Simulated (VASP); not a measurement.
Level of theory: LDA (Ceperley-Alder, Perdew-Zunger), VASP's LDA PAW potentials (set 64) (plane waves; VASP).

The input files of a VASP run:

File KPOINTS:
```
Regular mesh
0
gamma
  12 12 9
```

POSCAR:
```
AlB2
1.0
  1.4870449587  -2.5756369729   0.0000000000
  1.4870449587   2.5756369729   0.0000000000
  0.0000000000   0.0000000000   3.2350391499
Al B
1 2
direct
  0.0000000000   0.0000000000   0.0000000000
  0.3333330000   0.6666670000   0.5000000000
  0.6666670000   0.3333330000   0.5000000000
```

**INCAR**
```
ALGO = Normal
EDIFF = 1E-6
EDIFFG = -0.02
ENCUT = 620
IBRION = 2
ISIF = 3
ISMEAR = 1
LASPH = T
LCHARG = F
LREAL = F
LWAVE = F
NELM = 100
NSW = 40
PREC = Accurate
SIGMA = 0.1
SYSTEM = AlB2
```

POTCAR, in this order: Al B (LDA.64 set). Program: vasp_std.

The run wrote:

File OSZICAR:
```
       N       E                     dE             d eps       ncg     rms          rms(c)
DAV:   1     0.774792596497E+01    0.77479E+01   -0.44086E+03  1568   0.103E+03
DAV:   2    -0.208277936522E+02   -0.28576E+02   -0.27950E+02  2136   0.140E+02
DAV:   3    -0.211401620641E+02   -0.31237E+00   -0.31189E+00  2016   0.179E+01
DAV:   4    -0.211406864318E+02   -0.52437E-03   -0.51583E-03  2368   0.630E-01
DAV:   5    -0.211406867405E+02   -0.30871E-06   -0.30842E-06  2144   0.113E-02    0.560E+00
DAV:   6    -0.195756873044E+02    0.15650E+01   -0.35128E+00  1768   0.111E+01    0.239E+00
DAV:   7    -0.193522469314E+02    0.22344E+00   -0.11190E+00  2024   0.627E+00    0.763E-01
DAV:   8    -0.193484159678E+02    0.38310E-02   -0.24441E-02  1688   0.155E+00    0.201E-01
DAV:   9    -0.193476141187E+02    0.80185E-03   -0.43268E-03  1944   0.396E-01    0.567E-02
DAV:  10    -0.193476131395E+02    0.97916E-06   -0.72580E-05  1976   0.843E-02    0.272E-02
DAV:  11    -0.193476131666E+02   -0.27051E-07   -0.11351E-06  2136   0.109E-02
   1 F= -.19347613E+02 E0= -.19347616E+02  d E =-.193476E+02
       N       E                     dE             d eps       ncg     rms          rms(c)
DAV:   1    -0.193477440657E+02   -0.13093E-03   -0.32322E-03  2200   0.509E-01    0.365E-02
DAV:   2    -0.193476730650E+02    0.71001E-04   -0.18189E-04  1984   0.940E-02    0.171E-02
DAV:   3    -0.193476614827E+02    0.11582E-04   -0.54580E-05  1928   0.464E-02    0.546E-03
DAV:   4    -0.193476610393E+02    0.44344E-06   -0.18429E-06  1592   0.118E-02
   2 F= -.19347661E+02 E0= -.19347666E+02  d E =-.478727E-04
```

### OUTCAR
```
------------------------ aborting loop because EDIFF is reached ----------------------------------------
  FORCE on cell =-STRESS in cart. coord.  units (eV):
  Direction    XX          YY          ZZ          XY          YZ          ZX
  --------------------------------------------------------------------------------------
  Total        0.0506023      0.0506023     -0.0383989     -0.0000000      0.0000000      0.0000000
  in kB        3.2722746      3.2722735     -2.4831270     -0.0000000      0.0000000      0.0000000
  external PRESSURE =       1.3538070 kB  Pullay stress =       0.0000000 kB
  volume of cell :       24.78
      direct lattice vectors                 reciprocal lattice vectors
     1.485738841 -2.573374712  0.000000000     0.336532899 -0.194297394 -0.000000000
     1.485738841  2.573374712 -0.000000000     0.336532899  0.194297394 -0.000000000
     0.000000000 -0.000000000  3.240077559    -0.000000000  0.000000000  0.308634587
 POSITION                                       TOTAL-FORCE (eV/Angst)
 -----------------------------------------------------------------------------------
      1.48574     -2.57337      0.00000        -0.000000     -0.000000     -0.000000
      1.48574      0.85779      1.62004        -0.000000     -0.000000      0.000000
      1.48574     -0.85779      1.62004         0.000000      0.000000     -0.000000
 -----------------------------------------------------------------------------------
    total drift:                                0.000000      0.000000      0.000000
  FREE ENERGIE OF THE ION-ELECTRON SYSTEM (eV)
  ---------------------------------------------------
  free  energy   TOTEN  =       -19.3476610393 eV

  energy  without entropy=      -19.3476759191  energy(sigma->0) =      -19.34766600

 reached required accuracy - stopping structural energy minimisation
```
(Selected blocks of OUTCAR.)

**CONTCAR**
```
AlB2
   1.00000000000000
     1.4857388410026553   -2.5733747118698749    0.0000000000000000
     1.4857388410026553    2.5733747118698749   -0.0000000000000000
     0.0000000000000000   -0.0000000000000000    3.2400775585675565
  Al              B
     1     2
Direct
     1.0000000000000000    0.0000000000000000    0.0000000000000000
     0.3333330000000032    0.6666669999999968    0.5000000000000000
     0.6666669999999968    0.3333330000000032    0.5000000000000000
```

The compound is AlB2 in the AlB2 type structure. This run relaxes it. Symmetry was kept, so distortions that lower it aren't found. The electron count is odd and the run is not spin-polarised, which forces a metal.
